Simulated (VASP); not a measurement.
A VASP calculation is set up with these files.

**KPOINTS**
```
Automatic mesh
0
Gamma
5 5 5
0 0 0
```

POSCAR:
```
Sn
1
    0.0000000000     3.2445000000     3.2445000000
    3.2445000000     0.0000000000     3.2445000000
    3.2445000000     3.2445000000     0.0000000000
Sn
2
Direct
 -0.0107874865   0.0107874865   0.0261981815
  0.2500000000   0.2500000000   0.2500000000
```

### INCAR
```
SYSTEM = Sn
PREC = Accurate
ENCUT = 400
EDIFF = 1E-6
NELM = 100
ALGO = Normal
LREAL = .FALSE.
LASPH = .TRUE.
ISMEAR = 0
SIGMA = 0.05
GGA = PE
LMAXMIX = 4
LWAVE = .FALSE.
LCHARG = .FALSE.
ISIF = 2
IBRION = 2
NSW = 0
EDIFFG = -0.01
```

POTCAR, in this order: Sn_d (PBE.64 set). Program: vasp_std.

Question: Does this input run properly? What does VASP do?

Answer: There is a fault: NSW = 0, so the ions never move. The run ends without an error. Against the sound run, the energy per atom (σ→0) increases by 0.032 eV/atom; the pressure goes up by 0.22 GPa; the largest force rises by 1.039 eV/Å.

**standard output**
```
 POSCAR found type information on POSCAR Sn
 POSCAR found :  1 types and       2 ions
 Reading from existing POTCAR
 Reading from existing POTCAR
 LDA part: xc-table for (Slater+PW92), standard interpolation
 POSCAR, INCAR and KPOINTS ok, starting setup
 WAVECAR not read
 entering main loop
       N       E                     dE             d eps       ncg     rms          rms(c)
DAV:   1     0.190719526539E+03    0.19072E+03   -0.13182E+04  2268   0.193E+03
DAV:   2     0.101704733546E+02   -0.18055E+03   -0.17867E+03  2268   0.401E+02
DAV:   3    -0.703776522236E+01   -0.17208E+02   -0.17129E+02  2544   0.138E+02
DAV:   4    -0.754444781674E+01   -0.50668E+00   -0.50631E+00  2548   0.262E+01
DAV:   5    -0.756374520247E+01   -0.19297E-01   -0.19297E-01  3128   0.465E+00    0.330E+00
DAV:   6    -0.751766747823E+01    0.46078E-01   -0.29780E-02  2720   0.240E+00    0.194E+00
DAV:   7    -0.749576180042E+01    0.21906E-01   -0.57376E-02  2378   0.267E+00    0.176E-01
DAV:   8    -0.749785828930E+01   -0.20965E-02   -0.61582E-03  2432   0.103E+00    0.614E-02
DAV:   9    -0.749831379971E+01   -0.45551E-03   -0.63955E-04  2822   0.177E-01    0.207E-02
DAV:  10    -0.749832882883E+01   -0.15029E-04   -0.47634E-05  2682   0.650E-02    0.601E-03
DAV:  11    -0.749833335319E+01   -0.45244E-05   -0.77709E-06  1848   0.240E-02    0.174E-03
DAV:  12    -0.749833342023E+01   -0.67041E-07   -0.38452E-07  1510   0.947E-03
   1 F= -.74983334E+01 E0= -.74980031E+01  d E =-.660687E-03
```

**OUTCAR**
```
------------------------ aborting loop because EDIFF is reached ----------------------------------------
  FORCE on cell =-STRESS in cart. coord.  units (eV):
  Direction    XX          YY          ZZ          XY          YZ          ZX
  --------------------------------------------------------------------------------------
  Total        1.4400008      1.5979566      1.6382260      0.0573697      1.1920611      0.5313529
  in kB       33.7753607     37.4802285     38.4247522      1.3456127     27.9599103     12.4629342
  external PRESSURE =      36.5601138 kB  Pullay stress =       0.0000000 kB
  volume of cell :       68.31
      direct lattice vectors                 reciprocal lattice vectors
     0.000000000  3.244500000  3.244500000    -0.154106950  0.154106950  0.154106950
     3.244500000  0.000000000  3.244500000     0.154106950 -0.154106950  0.154106950
     3.244500000  3.244500000  0.000000000     0.154106950  0.154106950 -0.154106950
 POSITION                                       TOTAL-FORCE (eV/Angst)
 -----------------------------------------------------------------------------------
      0.12000      3.29450      3.24450        -0.961987     -0.398588     -0.126006
      1.62225      1.62225      1.62225         0.961987      0.398588      0.126006
 -----------------------------------------------------------------------------------
    total drift:                                0.000110     -0.000038      0.000002
  FREE ENERGIE OF THE ION-ELECTRON SYSTEM (eV)
  ---------------------------------------------------
  free  energy   TOTEN  =        -7.4983334202 eV

  energy  without entropy=       -7.4976727332  energy(sigma->0) =       -7.49800308
```
(Selected blocks of OUTCAR.)

To mend it, set NSW = 40.

The mended run (PBE GGA, plane waves, VASP's PBE PAW potentials (set 64)) converges, and its OSZICAR ends with
```
   6 F= -.75633238E+01 E0= -.75625432E+01  d E =-.746657E-03
```

The compound is Sn in the diamond structure, grey tin, stable below 13 °C. The cell was not relaxed at this level, atoms are displaced from their ideal sites.
